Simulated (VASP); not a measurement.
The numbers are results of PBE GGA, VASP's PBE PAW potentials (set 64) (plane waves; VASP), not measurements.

VASP ran on this input.

POSCAR:
```
ZnS(100) slab
1
    6.3042747432     0.0000000000     0.0000000000
    0.0000000000     3.8486018397     0.0000000000
    0.0000000000     0.0000000000    25.1112716472
Zn S
6 6
Direct
  0.0432032265   0.0000000000   0.6344925705
  0.4810066040   0.5000000000   0.6151485595
  0.9899496243   0.5000000000   0.5196462711
  0.4899496243   0.0000000000   0.4803537289
  0.9810066040   0.0000000000   0.3848514405
  0.5432032265   0.5000000000   0.3655074295
  0.3802085977   0.0000000000   0.6606626766
  0.8653079937   0.5000000000   0.6100178800
  0.3653239538   0.5000000000   0.5236578681
  0.8653239538   0.0000000000   0.4763421319
  0.3653079937   0.0000000000   0.3899821200
  0.8802085977   0.5000000000   0.3393373234
```

**KPOINTS**
```
Automatic mesh
0
Gamma
3 5 1
0 0 0
```

INCAR:
```
SYSTEM  =  ZnS(100) slab
PREC  =  Normal; ENCUT  =  400; LREAL  =  F
LASPH  =  T
EDIFF  =  1E-6; NELM  =  100; NELMIN  =  4
ALGO  =  Normal; LMAXMIX  =  4
ISMEAR  =  0; SIGMA  =  0.05
GGA  =  PE
LWAVE  =  F; LCHARG  =  F; LORBIT  =  11
LVHAR  =  T
DIPOL  =  0.5 0.5 0.5
LDIPOL  =  T; IDIPOL  =  3
```

POTCAR, in this order: Zn S (PBE.64 set). Program: vasp_std. Read from the step before: WAVECAR.

Problem. Predict the energy per atom (σ→0), band gap (on the k-mesh).

Solution. 
| Item | Value |
|---|---|
| energy per atom (σ→0) | -3.327 eV/atom |
| band gap (on the k-mesh) | 2.23 eV |

File OSZICAR:
```
       N       E                     dE             d eps       ncg     rms          rms(c)
DAV:   1    -0.399247924973E+02   -0.39925E+02   -0.11096E-04   984   0.238E-01    0.180E-02
DAV:   2    -0.399247865783E+02    0.59190E-05   -0.36963E-05   984   0.164E-01    0.930E-03
DAV:   3    -0.399247862862E+02    0.29206E-06   -0.76799E-06   960   0.170E-02    0.838E-03
DAV:   4    -0.399247860315E+02    0.25474E-06   -0.36336E-06   800   0.407E-02
   1 F= -.39924786E+02 E0= -.39924786E+02  d E =-.885401E-13
```

The cell is a thin slab with vacuum, built from ZnS (wurtzite, the high-temperature form): (100) face.
